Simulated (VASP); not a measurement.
# LaN: single point with PBE+D3(BJ)

LaN, a slab with vacuum:

```
La N
1.0
     3.52382    0.00000    0.00000
     0.00000    3.52382    0.00000
     0.00000    0.00000   28.00000
La N
1 1
Direct
  0.00000 0.00000 0.49997
  0.50000 0.50000 0.50003
```

The cell was built by a generator and needn't be a form met in nature.

```
Program             : VASP 6.6.1
Task                : single point
Functional          : PBE
Dispersion          : D3(BJ)
Potentials or basis : VASP PAW PBE potentials, release 64 (La, N)
Cutoff              : 520 eV
k mesh              : 12 × 12 × 1
Occupations         : gaussian, width 0.1 eV
Spin                : no spin polarisation
```

```yaml
Band_gap_on_the_k_mesh: none (metal or under the smearing width)
Dispersion_energy_per_atom: -0.111 eV
```

Levels at points of the mesh, in eV from the Fermi level:
```tsv
k point	band 5	band 6	band 7	band 8	band 9	band 10	band 11	band 12
(0.00, 0.00, 0.00)	-12.29	-1.51	-0.61	-0.61	-0.09	0.31	2.76	3.22
(0.50, 0.00, 0.00)	-10.17	-3.15	-2.60	-2.44	2.58	2.75	2.98	3.12
(0.50, 0.50, 0.00)	-12.56	-1.20	0.08	0.08	1.31	1.31	3.03	3.03
```

Run time: 11 min on 1 thread of Intel(R) Xeon(R) Platinum 8488C (Sapphire Rapids), on a shared host, peak memory 0.52 GiB.

The run has no spin-orbit coupling, so splittings on La are missing.
